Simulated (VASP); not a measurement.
# SrIn2Se4 (P1) in VASP: single point with PBEsol

Aim: the single point of SrIn2Se4 with PBEsol.

All numbers are computed with VASP 6.6.1; they aren't measurements. Logs are shortened: lines on timing, memory, paths and dates and some standing lists are left out, and cuts for length are marked.

### Step 1. The cell of the first run

The typed cell holds 14 atoms: a = 6.508 Å, b = 6.508 Å, c = 11.271 Å, α = 90.00°, β = 90.00°, γ = 119.77°.

### Step 2. Single point, PBEsol

File INCAR:

```
SYSTEM = SrIn2Se4
PREC = Accurate ; ENCUT = 520
EDIFF = 1E-6 ; ISMEAR = 0
SIGMA = 0.1 ; LREAL = .FALSE.
LASPH = .TRUE. ; NELM = 60
ALGO = Normal ; ISIF = 2
LWAVE = .FALSE. ; LCHARG = .TRUE.
GGA = PS ; LELF = .TRUE.
LVHAR = .TRUE. ; NBANDS = 73
```

File KPOINTS:

```
Automatic mesh
0
G
  3 3 2
  0 0 0
```

File POSCAR:

```
SrIn2Se4
1.0
    3.2649060000      5.6292980000      0.0000000000
    3.2649060000     -5.6292980000      0.0000000000
    0.0000000000      0.0000000000    -11.2711900000
In Sr Se
4 2 8
Direct
    0.2334397741      0.7704978584      0.0096721819
    0.7741604431      0.2406647923     -0.0014105875
    0.7787808105      0.2256027766      0.5011161199
    0.2223072082      0.7489780294      0.5097259473
    0.5033280214      0.4876006607      0.7418512154
    0.4953259121      0.5138085009      0.2521015084
    0.6589213898      0.7745180415     -0.0014864446
    0.3426781145      0.1967144438     -0.0041147386
    0.7849583158      0.6312267137      0.4962417455
    0.2135149824      0.3610758328      0.4965359470
    0.5037779473      0.0178903641      0.6869515109
    0.0092617812      0.5038522257      0.8245878208
    0.5006656742      0.0175599654      0.3158772055
   -0.0254460756      0.4783552865      0.1753716333
```

Potentials or basis: VASP PAW PBE potentials, release 64 (In_d, Sr_sv, Se).

The run is started by

```sh
> cat potpaw_PBE.64/In_d/POTCAR potpaw_PBE.64/Sr_sv/POTCAR potpaw_PBE.64/Se/POTCAR > POTCAR
> mpirun -np 1 vasp_std > vasp.out
```

OUTCAR:

```text
SYSTEM = SrIn2Se4
   PREC = Accurate
   ENCUT = 520
   EDIFF = 1E-6
   ISMEAR = 0
   LREAL = .FALSE.
   LASPH = .TRUE.
   NELM = 60
   ISIF = 2
   GGA = PS

 ion  position               nearest neighbor table
   1  0.233  0.770  0.010-   8 2.50  14 2.60  12 2.64   7 2.76   2 3.26   2 3.33   6 4.00   5 4.34

   2  0.774  0.241  0.999-  14 2.46  12 2.55   8 2.68   7 2.74   1 3.26   1 3.33   5 4.11   6 4.22

   3  0.779  0.226  0.501-  10 2.51   9 2.62  11 2.65  13 2.65   4 3.19   4 3.40   5 4.06   6 4.27

   4  0.222  0.749  0.510-  10 2.50   9 2.56  11 2.69  13 2.82   3 3.19   3 3.40   5 4.02   6 4.08

   5  0.503  0.488  0.742-  11 3.12   9 3.19  10 3.22   8 3.30   7 3.32  12 3.37  12 3.40  11 3.50
                             4 4.02   3 4.06   2 4.11   1 4.34
   6  0.495  0.514  0.252-  10 3.18   9 3.21   7 3.22  13 3.33  13 3.34  14 3.35  14 3.39   8 3.40
                             1 4.00   4 4.08   2 4.22   3 4.27
   7  0.659  0.775  0.999-   2 2.74   1 2.76   6 3.22   5 3.32
   8  0.343  0.197  0.996-   1 2.50   2 2.68   5 3.30   6 3.40
   9  0.785  0.631  0.496-   4 2.56   3 2.62   5 3.19   6 3.21
  10  0.214  0.361  0.497-   4 2.50   3 2.51   6 3.18   5 3.22
  11  0.504  0.018  0.687-   3 2.65   4 2.69   5 3.12   5 3.50
  12  0.009  0.504  0.825-   2 2.55   1 2.64   5 3.37   5 3.40
  13  0.501  0.018  0.316-   3 2.65   4 2.82   6 3.33   6 3.34
  14  0.975  0.478  0.175-   2 2.46   1 2.60   6 3.35   6 3.39

  LATTYP: Found a base centered orthorhombic cell.
 ALAT       =     6.5298120000
 B/A-ratio  =     1.7241837897
 C/A-ratio  =     1.7261124823

  Lattice vectors:

 A1 = (   3.2649060000,   5.6292980000,   0.0000000000)
 A2 = (   3.2649060000,  -5.6292980000,   0.0000000000)
 A3 = (   0.0000000000,   0.0000000000, -11.2711900000)

Analysis of symmetry for initial positions (statically):
=====================================================================
 Subroutine PRICEL returns:
 Original cell was already a primitive cell.

 Routine SETGRP: Setting up the symmetry group for a
 base centered orthorhombic supercell.

 Subroutine GETGRP returns: Found  1 space group operations
 (whereof  1 operations were pure point group operations)
 out of a pool of  8 trial point group operations.

The static configuration has the point symmetry C_1 .

Analysis of symmetry for dynamics (positions and initial velocities):
=====================================================================
 Subroutine PRICEL returns:
 Original cell was already a primitive cell.

[... 132 lines left out ...]
   EFERMI_NEDOS =   21; number of points for ismear=-14 and -15
   IALGO  =     38    algorithm
   IMIX   =      4    mixing-type and parameters
     AMIX     =   0.40;   BMIX     =  1.00
     AMIX_MAG =   1.60;   BMIX_MAG =  1.00
  volume/ion in A,a.u.               =      29.59       199.71
  Fermi-wavevector in a.u.,A,eV,Ry     =   1.083163  2.046881 15.962918  1.173241
  Thomas-Fermi vector in A             =   2.219222
   LORBIT       =      0    0 simple, 1 ext, 2 COOP (PROOUT), +10 PAW based schemes
   GGA     = PS    functional components
   LHFCALC =     F    Hartree Fock is set to
   AEXX    =    0.0000 exact exchange contribution
   IVDW    =     0    specifies the selected vdW correction
   LEPSILON=     F    determine dielectric tensor
   LRPA    =     F    only Hartree local field effects (RPA)
 non-spin polarized calculation
 Gauss-broadening in eV      SIGMA  =   0.10
  energy-cutoff  :      520.00
  volume of cell :      414.31
 maximum number of plane-waves:     11182
   NGX = 25   NGY = 25   NGZ = 41

 number of electron     120.0000002 magnetization

 Free energy of the ion-electron system (eV)
  ---------------------------------------------------
  ext. energy  EPLUGINS =         0.00000000
  ---------------------------------------------------
  free energy    TOTEN  =       -59.32204229 eV

  energy without entropy =      -59.32204229  energy(sigma->0) =      -59.32204229

 E-fermi :   3.1258     XC(G=0):  -8.9198

 val. band max:        2.6217744772   @ k =   0.0000   0.0000   0.0000
 cond. band min:       4.0827408296   @ k =   0.0000   0.0000   0.0000
 fundamental gap:      1.4609663524
 Fermi energy:         3.1257958024

 k-point     1 :       0.0000    0.0000    0.0000
  band No.  band energies     occupation
      1     -32.0155      2.00000
      2     -32.0056      2.00000
      3     -14.0794      2.00000
      4     -14.0589      2.00000
      5     -14.0472      2.00000
      6     -14.0379      2.00000
[... 739 lines left out ...]
     71       7.3152      0.00000
     72       7.4059      0.00000
 [bands above 72 left out]

------------------------ aborting loop because EDIFF is reached ----------------------------------------

  FORCE on cell =-STRESS in cart. coord.  units (eV):
  Direction    XX          YY          ZZ          XY          YZ          ZX
  --------------------------------------------------------------------------------------
  -------------------------------------------------------------------------------------
  Total        4.5150704     -2.1778165     -3.3806260     -1.4855525     -0.1369122     -1.1537417
  in kB       17.4602485     -8.4218436    -13.0732334     -5.7447866     -0.5294536     -4.4616397
  external PRESSURE =      -1.3449428 kB  Pullay stress =       0.0000000 kB

 VOLUME and BASIS-vectors are now :
 -----------------------------------------------------------------------------
  energy-cutoff  :      520.00
  volume of cell :      414.31
      direct lattice vectors                 reciprocal lattice vectors
     3.264906000  5.629298000  0.000000000     0.153143766  0.088821022  0.000000000
     3.264906000 -5.629298000  0.000000000     0.153143766 -0.088821022  0.000000000
     0.000000000  0.000000000-11.271190000     0.000000000  0.000000000 -0.088721776

 POSITION                                       TOTAL-FORCE (eV/Angst)
 -----------------------------------------------------------------------------------
      3.27776     -3.02326     -0.10902        -0.075548      0.629407      0.240061
      3.31331      3.00321    -11.25529        -1.454631      0.635936      0.703053
      3.27922      3.11400     -5.64817        -1.262386     -0.382100      0.154780
      3.17115     -2.96479     -5.74522         1.695233     -0.904580      0.258463
      3.23529      0.08853     -8.36155         0.158726     -0.221308     -0.484060
      3.29473     -0.10404     -2.84148         0.013367      0.089992      0.390231
      4.68004     -0.65073    -11.25444         0.242125     -1.105958     -0.050035
      1.76107      0.82167    -11.22481         0.436540     -0.180061     -0.083670
      4.62371      0.86540     -5.59323         0.324180     -0.384919     -0.102931
      1.87599     -0.83066     -5.59655        -0.236646      1.130184     -0.069582
      1.70320      2.73521     -7.74276        -0.365822      0.433393      0.663274
      1.67527     -2.78420     -9.29409         0.154895     -0.004979      0.396941
      1.69196      2.71955     -3.56031        -0.468476      0.235262     -0.881295
      4.74361      2.79325     -1.97665         0.838444      0.029733     -1.135229
 -----------------------------------------------------------------------------------
    total drift:                               -0.000073     -0.001329     -0.000238

  FREE ENERGIE OF THE ION-ELECTRON SYSTEM (eV)
  ---------------------------------------------------
  free  energy   TOTEN  =       -59.3220422897 eV

  energy  without entropy=      -59.3220422897  energy(sigma->0) =      -59.32204229
```

OSZICAR:

```text
N       E                     dE             d eps       ncg     rms          rms(c)
DAV:   1     0.121445132491E+04    0.12145E+04   -0.51460E+04  1460   0.165E+03
DAV:   2     0.149996649968E+03   -0.10645E+04   -0.10279E+04  1516   0.421E+02
DAV:   3    -0.439108260788E+02   -0.19391E+03   -0.18818E+03  1740   0.189E+02
DAV:   4    -0.604291997976E+02   -0.16518E+02   -0.16397E+02  1984   0.495E+01
DAV:   5    -0.613211090153E+02   -0.89191E+00   -0.88976E+00  2504   0.109E+01    0.225E+01
DAV:   6    -0.594399150704E+02    0.18812E+01   -0.40785E+00  2184   0.240E+01    0.136E+01
DAV:   7    -0.593513057480E+02    0.88609E-01   -0.27247E+00  2248   0.929E+00    0.207E+00
DAV:   8    -0.593129050600E+02    0.38401E-01   -0.47875E-01  2296   0.504E+00    0.149E+00
DAV:   9    -0.593173691990E+02   -0.44641E-02   -0.41350E-02  2008   0.681E-01    0.658E-01
DAV:  10    -0.593200160145E+02   -0.26468E-02   -0.45642E-03  2144   0.507E-01    0.259E-01
DAV:  11    -0.593215172953E+02   -0.15013E-02   -0.18662E-03  2072   0.236E-01    0.587E-02
DAV:  12    -0.593217765673E+02   -0.25927E-03   -0.31946E-04  1984   0.619E-02    0.525E-02
DAV:  13    -0.593219669586E+02   -0.19039E-03   -0.15988E-04  1904   0.368E-02    0.207E-02
DAV:  14    -0.593220203928E+02   -0.53434E-04   -0.42592E-05  1808   0.313E-02    0.154E-02
DAV:  15    -0.593220399711E+02   -0.19578E-04   -0.26529E-05  1488   0.170E-02    0.298E-03
DAV:  16    -0.593220418856E+02   -0.19145E-05   -0.29490E-06  1424   0.637E-03    0.269E-03
DAV:  17    -0.593220422897E+02   -0.40408E-06   -0.67367E-07  1088   0.364E-03
   1 F= -.59322042E+02 E0= -.59322042E+02  d E =-.303886E-13
```

stdout:

```text
POSCAR found type information on POSCAR InSrSe
 POSCAR found :  3 types and      14 ions
 scaLAPACK will be used
 -----------------------------------------------------------------------------
|                                                                             |
|                                                                             |
|     You enforced a specific xc type in the INCAR file but a different       |
|     I HOPE YOU KNOW WHAT YOU ARE DOING!                                     |
|                                                                             |
 -----------------------------------------------------------------------------

 LDA part: xc-table for (Slater+PW92), standard interpolation
 POSCAR, INCAR and KPOINTS ok, starting setup
 FFT: planning ... GRIDC
 FFT: planning ... GRID_SOFT
 FFT: planning ... GRID
 WAVECAR not read
 entering main loop
```

Run time: 14 min. Hardware: 1 thread of AMD EPYC 7R13, shared host; peak memory 0.57 GiB.

What came out:

```
Free energy            : -59.3220 eV
Pressure               : -0.1 GPa
Largest force          : 1.939 eV/Å
Band gap on the k mesh : 1.46 eV
```

Forces in eV/Å, atoms in the order of the input:
```
In  -0.076  0.629  0.240
In  -1.455  0.636  0.703
In  -1.262 -0.382  0.155
In   1.695 -0.905  0.258
Sr   0.159 -0.221 -0.484
Sr   0.013  0.090  0.390
Se   0.242 -1.106 -0.050
Se   0.437 -0.180 -0.084
Se   0.324 -0.385 -0.103
Se  -0.237  1.130 -0.070
Se  -0.366  0.433  0.663
Se   0.155 -0.005  0.397
Se  -0.468  0.235 -0.881
Se   0.838  0.030 -1.135
```

Stress tensor (GPa, compression positive):
```
 1.75 -0.57 -0.45
-0.57 -0.84 -0.05
-0.45 -0.05 -1.31
```

Levels at points of the mesh, in eV from the valence-band top:
```csv
k point,band 58,band 59,band 60,band 61,band 62,band 63
"(0.00, 0.00, 0.00)",-0.39,-0.23,0.00,1.46,2.64,2.69
"(0.00, 0.00, 0.50)",-0.28,-0.23,-0.03,1.92,2.14,2.91
```

Caveat: the PAW data sets were made with another functional, which shifts forces and pressure a little; spin-orbit coupling is left out, which moves the levels of the heavy elements. A k mesh can miss the band edges.
